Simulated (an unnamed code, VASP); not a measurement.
**Two plane-wave programs on RbP2**

File INCAR:

```
SYSTEM = RbP2
PREC = Accurate
ENCUT = 600
EDIFF = 1E-6
ISMEAR = 0
SIGMA = 0.1
LREAL = .False.
LASPH = .True.
NELM = 80
ALGO = Normal
ISIF = 3
LWAVE = .False.
LCHARG = .False.
GGA = PE
IBRION = 2
NSW = 90
EDIFFG = -0.04
```

The input KPOINTS:

```
regular mesh
0
Gamma
  4 4 4
  0 0 0
```

POSCAR

```
RbP2
1.0
    0.0000000000      3.3309169290      3.3309169290
    3.3309169290      0.0000000000      3.3309169290
    3.3309169290      3.3309169290      0.0000000000
Rb P
1 2
Direct
    0.0000000000      0.0000000000      0.0000000000
    0.2500000000      0.2500000000      0.2500000000
    0.7500000000      0.7500000000      0.7500000000
```

Input for the unnamed code:

```yaml
crystal:
  lattice:
    - [0.0, 3.330916929, 3.330916929]
    - [3.330916929, 0.0, 3.330916929]
    - [3.330916929, 3.330916929, 0.0]
  atoms:
    - { symbol: Rb, position: [0.0, 0.0, 0.0] }
    - { symbol: P, position: [0.25, 0.25, 0.25] }
    - { symbol: P, position: [0.75, 0.75, 0.75] }
basis:
  ecutwfc: 420
kpoints:
  mp_grid: { grid: [4, 4, 4] }
hamiltonian:
  xc: pbe
scf:
  occupations: { method: gaussian, width: 0.1 }
  lower_state_search: "off"
output:
  forces: true
  stress: true
  eigenvalues: true
relax:
  adjacent_minimum: "off"
  f_tol: 0.04
  max_steps: 70
  cell: { stress_tol: 0.4 }
```

Alike in both runs: task relaxation of cell and atoms; functional PBE; k mesh 4 × 4 × 4; occupations gaussian, width 0.1 eV; no spin polarisation.

```csv
,VASP,unnamed code
version,VASP 6.6.1,unnamed code
potentials or method,"VASP PAW PBE potentials, release 64 (Rb_sv, P)","scalar-relativistic, plane waves, PAW"
plane-wave cutoff (eV),600,420
valence electrons in the cell,19,19
```

```csv
,VASP,unnamed code,unnamed code less VASP
"gap on the k mesh at the Fermi level, each at its own relaxed structure (eV)",none,none,-
relaxed volume (Å³/atom),30.33,30.22,-0.104
relaxed cell length with the largest relative difference (Å),5.048,5.043,-0.0058
energy change over the relaxation (meV/atom),-107,-103,+4.0
```

A gap of «none» marks a metal or a gap that the smearing closes.

Caveats: the k mesh is coarse (spacing up to 0.41 Å⁻¹), so the values aren't converged; the volume moved by over 15 % (VASP).

Run times:

|  | unnamed code | VASP |
| --- | --- | --- |
| wall time | 5.6 s | not given |
| run on | 1 thread | 1 core |
| processor | Arm Neoverse V1 | Intel Xeon Platinum 8488C (Sapphire Rapids) |
| launch command | `dft run input.yaml --threads 1 --pin off --max-ram 2560MiB --backend cpu --events-out ev --progress --plain --runs-dir out` | `mpirun -np 1 vasp_std > vasp.out` |

Each time is that of a single run on a shared host, so it is rough. The unnamed code's time covers its whole relaxation, of 6 steps. The unnamed code was a development build. These times show the scale of the cost.
